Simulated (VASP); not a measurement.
# MoPt2 in VASP: notebook

The runs below take MoPt2 through single point, with PBE.

Program: VASP 6.6.1. These are calculated values, not measurements. Logs are shortened: lines on timing, memory, paths and dates and some standing lists are left out, and cuts for length are marked.

### 1 The structure

The cell holds a slab with vacuum, 9 atoms: a = 4.028 Å, b = 6.289 Å, c = 13.488 Å, α = 90.00°, β = 90.00°, γ = 106.51°.

The cell was built by a generator and needn't be a form met in nature.

### 2 Single point, PBE

Input file INCAR:

```
SYSTEM = MoPt2
ALGO = Fast
EDIFF = 1E-7
ENCUT = 520
GGA = PE
ISIF = 2
ISMEAR = 1
LASPH = .True.
LCHARG = .False.
LREAL = .False.
LWAVE = .False.
NBANDS = 61
NELM = 100
PREC = Accurate
SIGMA = 0.15
```

Input file KPOINTS:

```
k-points
0
Gamma
  4 3 1
  0 0 0
```

Input file POSCAR:

```
MoPt2
1.0
    4.0276380000      0.0000000000      0.0000000000
   -1.7876480000      6.0296160000      0.0000000000
    0.0000000000      0.0000000000     13.4879600000
Pt Mo
6 3
Direct
    0.2761762187      0.5189560994      0.0735599750
    0.0961736777      0.2142008712      0.2313758344
    0.9336302051      0.8638828741      0.3786305713
    0.5887885920      0.1637343075      0.0716126827
    0.4279323128      0.8406047748      0.2058108862
    0.2469655287      0.5193179798      0.3744275635
    0.9193332181      0.8508153753      0.0767424429
    0.7506023761      0.5013065509      0.2237204885
    0.6098617891      0.2055245309      0.3695065080
```

Potentials or basis: VASP PAW PBE potentials, release 64 (Pt, Mo_sv).

On the command line:

```sh
> cat potpaw_PBE.64/Pt/POTCAR potpaw_PBE.64/Mo_sv/POTCAR > POTCAR
> mpirun -np 1 vasp_std > vasp.out
```

OUTCAR:

```text
SYSTEM = MoPt2
   EDIFF = 1E-7
   ENCUT = 520
   GGA = PE
   ISIF = 2
   ISMEAR = 1
   LASPH = .True.
   LREAL = .False.
   NELM = 100
   PREC = Accurate

 ion  position               nearest neighbor table
   1  0.276  0.519  0.074-   5 2.64   8 2.81   2 2.82   7 2.83   7 2.85   4 2.86   8 2.91   4 3.02

   2  0.096  0.214  0.231-   8 2.58   6 2.67   9 2.69   8 2.74   9 2.80   1 2.82   3 2.90   4 2.92
                             4 3.01   7 3.03   5 3.03   5 3.05
   3  0.934  0.864  0.379-   6 2.80   9 2.82   2 2.90   9 2.95   6 2.99   8 3.03   5 3.07   5 3.10
[... 9 lines left out ...]
   8  0.751  0.501  0.224-   2 2.58   9 2.65   2 2.74   5 2.81   1 2.81   6 2.83   4 2.89   7 2.89
                             6 2.90   1 2.91   5 2.96   3 3.03
   9  0.610  0.206  0.370-   8 2.65   2 2.69   6 2.76   6 2.77   2 2.80   3 2.82   3 2.95   5 3.12

  LATTYP: Found a simple monoclinic cell.
 ALAT       =     4.0276380000
 B/A-ratio  =     3.3488511132
 C/A-ratio  =     1.5614696413
 COS(beta)  =    -0.2842484026

  Lattice vectors:

 A1 = (   4.0276380000,   0.0000000000,   0.0000000000)
 A2 = (   0.0000000000,   0.0000000000, -13.4879600000)
 A3 = (  -1.7876480000,   6.0296160000,   0.0000000000)

Analysis of symmetry for initial positions (statically):
=====================================================================
 Subroutine PRICEL returns:
 Original cell was already a primitive cell.

 Routine SETGRP: Setting up the symmetry group for a
 simple monoclinic supercell.

 Subroutine GETGRP returns: Found  1 space group operations
 (whereof  1 operations were pure point group operations)
 out of a pool of  4 trial point group operations.

The static configuration has the point symmetry C_1 .

Analysis of symmetry for dynamics (positions and initial velocities):
=====================================================================
 Subroutine PRICEL returns:
 Original cell was already a primitive cell.

 Routine SETGRP: Setting up the symmetry group for a
 simple monoclinic supercell.

 Subroutine GETGRP returns: Found  1 space group operations
 (whereof  1 operations were pure point group operations)
 out of a pool of  4 trial point group operations.

The dynamic configuration has the point symmetry C_1 .

 Subroutine INISYM returns: Found  1 space group operations
[... 98 lines left out ...]
   NFREE  =      0    steps in history (QN), initial steepest desc. (CG)
   ISIF   =      2    stress and relaxation
   ISYM   =      2    0-nonsym 1-usesym 2-fastsym
   POTIM  = 0.5000    time-step for ionic-motion
   TEBEG  =    0.0;   TEEND  =   0.0 temperature during run
   PSTRESS=    0.0 pullay stress
   NELECT =     102.0000    total number of electrons
   NUPDOWN=      -1.0000    fix difference up-down
   EMIN   =  10.00;   EMAX   =-10.00  energy-range for DOS
   EFERMI =   0.00;   METHOD = LEGACY
   ISMEAR =     1;   SIGMA  =   0.15  broadening in eV -4-tet -1-fermi 0-gaus
   EFERMI_NEDOS =   21; number of points for ismear=-14 and -15
   IALGO  =     68    algorithm
   IMIX   =      4    mixing-type and parameters
     AMIX     =   0.40;   BMIX     =  1.00
     AMIX_MAG =   1.60;   BMIX_MAG =  1.00
  volume/ion in A,a.u.               =      36.40       245.61
  Fermi-wavevector in a.u.,A,eV,Ry     =   1.109633  2.096903 16.752660  1.231286
  Thomas-Fermi vector in A             =   2.246175
   LORBIT       =      0    0 simple, 1 ext, 2 COOP (PROOUT), +10 PAW based schemes
   GGA     = PE    functional components
   LHFCALC =     F    Hartree Fock is set to
   AEXX    =    0.0000 exact exchange contribution
   IVDW    =     0    specifies the selected vdW correction
   LEPSILON=     F    determine dielectric tensor
   LRPA    =     F    only Hartree local field effects (RPA)
 non-spin polarized calculation
 RMM-DIIS sequential band-by-band and
 Methfessel and Paxton  Order N= 1 SIGMA  =   0.15
  energy-cutoff  :      520.00
  volume of cell :      327.56
 maximum number of plane-waves:      8849
 NGX is ok and might be reduce to    30
   NGX = 15   NGY = 23   NGZ = 51

 number of electron     101.9999999 magnetization

 Free energy of the ion-electron system (eV)
  ---------------------------------------------------
  ext. energy  EPLUGINS =         0.00000000
  ---------------------------------------------------
  free energy    TOTEN  =       -63.59273857 eV

  energy without entropy =      -63.58187881  energy(sigma->0) =      -63.58911865

 E-fermi :   2.0784     XC(G=0):  -7.2419

 val. band max:        2.0644558605   @ k =   0.0000   0.0000   0.0000
 cond. band min:       2.1010940114   @ k =   0.5000  -0.0000   0.0000
 fundamental gap:      0.0366381509
 Fermi energy:         2.0784195407

 k-point     1 :       0.0000    0.0000    0.0000
  band No.  band energies     occupation
      1     -59.5278      2.00000
      2     -59.4758      2.00000
      3     -59.3999      2.00000
      4     -33.8048      2.00000
      5     -33.6087      2.00000
      6     -33.5929      2.00000
[... 437 lines left out ...]
     60       3.4370     -0.00000
     61       3.9141     -0.00000

------------------------ aborting loop because EDIFF is reached ----------------------------------------

  FORCE on cell =-STRESS in cart. coord.  units (eV):
  Direction    XX          YY          ZZ          XY          YZ          ZX
  --------------------------------------------------------------------------------------
  -------------------------------------------------------------------------------------
  Total      -20.5239341    -17.0538964    -11.5095865     -4.0835224     -1.7200621      0.1591352
  in kB     -100.3887025    -83.4157097    -56.2968310    -19.9737296     -8.4133381      0.7783779
  external PRESSURE =     -80.0337477 kB  Pullay stress =       0.0000000 kB

 VOLUME and BASIS-vectors are now :
 -----------------------------------------------------------------------------
  energy-cutoff  :      520.00
  volume of cell :      327.56
      direct lattice vectors                 reciprocal lattice vectors
     4.027638000  0.000000000  0.000000000     0.248284478  0.073610865  0.000000000
    -1.787648000  6.029616000  0.000000000     0.000000000  0.165848041  0.000000000
     0.000000000  0.000000000 13.487960000     0.000000000  0.000000000  0.074140196

 POSITION                                       TOTAL-FORCE (eV/Angst)
 -----------------------------------------------------------------------------------
      0.18463      3.12911      0.99217        -0.120909     -0.040642      0.295832
      0.00444      1.29155      3.12079         0.986059     -2.356665     -0.483898
      2.21601      5.20888      5.10695        -0.027259      0.279490     -1.338223
      2.07873      0.98726      0.96591        -0.219472      0.351592      0.566024
      0.22085      5.06852      2.77597        -0.441778      0.835493      1.678883
      0.06633      3.13129      5.05026         0.141824      0.089073     -0.753449
      2.18178      5.13009      1.03510         0.304741      0.298033      1.239985
      2.12699      3.02269      3.01753        -0.434343      0.955556      0.022401
      2.08890      1.23923      4.98389        -0.188862     -0.411931     -1.227555
 -----------------------------------------------------------------------------------
    total drift:                                0.000026      0.000568     -0.000026

  FREE ENERGIE OF THE ION-ELECTRON SYSTEM (eV)
  ---------------------------------------------------
  free  energy   TOTEN  =       -63.5927385706 eV

  energy  without entropy=      -63.5818788113  energy(sigma->0) =      -63.58911865
```

stdout:

```text
POSCAR found type information on POSCAR PtMo
 POSCAR found :  2 types and       9 ions
 scaLAPACK will be used
 LDA part: xc-table for (Slater+PW92), standard interpolation
 POSCAR, INCAR and KPOINTS ok, starting setup
 FFT: planning ... GRIDC
 FFT: planning ... GRID_SOFT
 FFT: planning ... GRID
 WAVECAR not read
 entering main loop
```

It took 3.9 min on 1 thread of Intel Xeon Platinum 8559C (Emerald Rapids), shared host; peak memory 0.42 GiB.

What came out:

| Quantity | Value |
| --- | --- |
| Free energy | -63.5927 eV |
| Largest force | 2.600 eV/Å |
| Band gap on the k mesh | none (metal or under the smearing width) |

Forces on the atoms (eV/Å):
```
Pt  -0.121 -0.041  0.296
Pt   0.986 -2.357 -0.484
Pt  -0.027  0.279 -1.338
Pt  -0.219  0.352  0.566
Pt  -0.442  0.835  1.679
Pt   0.142  0.089 -0.753
Mo   0.305  0.298  1.240
Mo  -0.434  0.956  0.022
Mo  -0.189 -0.412 -1.228
```

Caveat: the k mesh is coarse (spacing up to 0.41 Å⁻¹), so the values aren't converged.

### 3 Single point, PBE

Input file INCAR:

```
PREC = Accurate
ENCUT = 520
EDIFF = 1E-6
ISMEAR = 1
SIGMA = 0.15
LREAL = False
LASPH = True
NELM = 100
ALGO = Fast
ISIF = 2
LWAVE = False
LCHARG = False
GGA = PE
NBANDS = 61
```

Input file KPOINTS:

```
regular mesh
0
Gamma
  4 3 1
```

Input file POSCAR:

```
MoPt2
1.0
    4.0276380000      0.0000000000      0.0000000000
   -1.7876480000      6.0296160000      0.0000000000
    0.0000000000      0.0000000000     13.4879600000
Pt Mo
6 3
Direct
    0.2738706803      0.5193080289      0.0736836408
    0.0943265795      0.2101438964      0.2318397297
    0.9368749936      0.8648466171      0.3790534669
    0.5884538523      0.1644552489      0.0714873116
    0.4242906425      0.8405402599      0.2057560965
    0.2488963357      0.5212113010      0.3750344011
    0.9254413415      0.8471750108      0.0765952746
    0.7466974416      0.5064844925      0.2240366223
    0.6149885193      0.2096017391      0.3659789916
```

Potentials or basis: VASP PAW PBE potentials, release 64 (Pt, Mo_sv).

On the command line:

```sh
> cat potpaw_PBE.64/Pt/POTCAR potpaw_PBE.64/Mo_sv/POTCAR > POTCAR
> mpirun -np 1 vasp_std > vasp.out
```

Wall time 3.4 min (1 thread of Intel Xeon Platinum 8559C (Emerald Rapids), shared host); peak memory 0.42 GiB.

The run converged. Its results:

| Item | Value |
| --- | --- |
| Free energy | -63.7010 eV |
| Largest force | 2.225 eV/Å |
| Band gap on the k mesh | none (metal or under the smearing width) |

Forces on the atoms (eV/Å):
```
Pt  -0.152 -0.119  0.305
Pt   0.800 -1.994 -0.579
Pt  -0.047  0.204 -1.379
Pt  -0.176  0.352  0.598
Pt  -0.281  0.953  1.637
Pt   0.092  0.009 -0.895
Mo   0.098  0.366  1.246
Mo  -0.067  0.754 -0.057
Mo  -0.268 -0.526 -0.876
```

Levels at points of the mesh, in eV from the Fermi level:
```csv
k point,band 49,band 50,band 51,band 52,band 53,band 54
"(0.00, 0.00, 0.00)",-0.40,-0.06,-0.01,0.15,0.26,0.32
"(0.50, 0.00, 0.00)",-0.84,-0.74,-0.19,0.04,0.05,0.30
```

Caveat: the k mesh is coarse (spacing up to 0.41 Å⁻¹), so the values aren't converged.

### 4 Single point, PBE

Input file INCAR:

```
SYSTEM = MoPt2
PREC     = Accurate       ! precision mode
ENCUT    = 520            ! plane-wave cutoff, eV
EDIFF    = 1E-6           ! SCF threshold, eV
ISMEAR   = 1              ! smearing method
SIGMA    = 0.15           ! smearing width, eV
LREAL    = .False.        ! projectors in reciprocal space
LASPH    = .True.         ! aspherical terms in the spheres
NELM     = 100            ! most SCF steps
ALGO     = Fast           ! electronic algorithm
ISIF     = 2              ! what is computed and relaxed
LWAVE    = .False.        ! write WAVECAR
LCHARG   = .True.         ! write CHGCAR
GGA      = PE             ! functional
LELF     = .True.         ! ELF
LVHAR    = .True.       
NBANDS   = 61             ! bands
```

Input file KPOINTS:

```
Automatic mesh
0
Gamma
  4 3 1
  0 0 0
```

Input file POSCAR:

```
MoPt2
1.0
    4.0276380000      0.0000000000      0.0000000000
   -1.7876480000      6.0296160000      0.0000000000
    0.0000000000      0.0000000000     13.4879600000
Pt Mo
6 3
Direct
    0.2716475077      0.5198276308      0.0737038811
    0.0924732514      0.2057663374      0.2320306407
    0.9401502238      0.8654191245      0.3782777381
    0.5877554094      0.1653675790      0.0710602641
    0.4201370420      0.8408321525      0.2060130665
    0.2520473279      0.5223105418      0.3753001195
    0.9302231080      0.8435245296      0.0772268749
    0.7445248826      0.5148181907      0.2240452967
    0.6194386382      0.2123626115      0.3622107420
```

On the command line:

```sh
> cat potpaw_PBE.64/Pt/POTCAR potpaw_PBE.64/Mo_sv/POTCAR > POTCAR
> mpirun -np 1 vasp_std > vasp.out
```

It took 3.5 min on 1 thread of Intel Xeon Platinum 8559C (Emerald Rapids), shared host; peak memory 0.41 GiB.

It converged, with:

```
Free energy            : -63.8216 eV
Largest force          : 1.960 eV/Å
Band gap on the k mesh : none (metal or under the smearing width)
```

Forces in eV/Å, atoms in the order of the input:
```
Pt  -0.153 -0.188  0.307
Pt   0.678 -1.602 -0.716
Pt  -0.075  0.108 -1.358
Pt  -0.148  0.356  0.636
Pt  -0.127  1.103  1.615
Pt   0.043 -0.034 -0.977
Mo  -0.125  0.437  1.121
Mo   0.283  0.430 -0.032
Mo  -0.376 -0.610 -0.597
```

Levels at points of the mesh, in eV from the Fermi level:
```tsv
k point	band 48	band 49	band 50	band 51	band 52	band 53	band 54	band 55
(0.00, 0.00, 0.00)	-0.45	-0.39	-0.09	0.01	0.14	0.24	0.31	0.41
(0.50, 0.00, 0.00)	-0.91	-0.86	-0.77	-0.17	0.03	0.07	0.29	0.41
```

Caveat: the k mesh is coarse (spacing up to 0.41 Å⁻¹), so the values aren't converged. The run has no spin-orbit coupling, so splittings on Pt are missing.
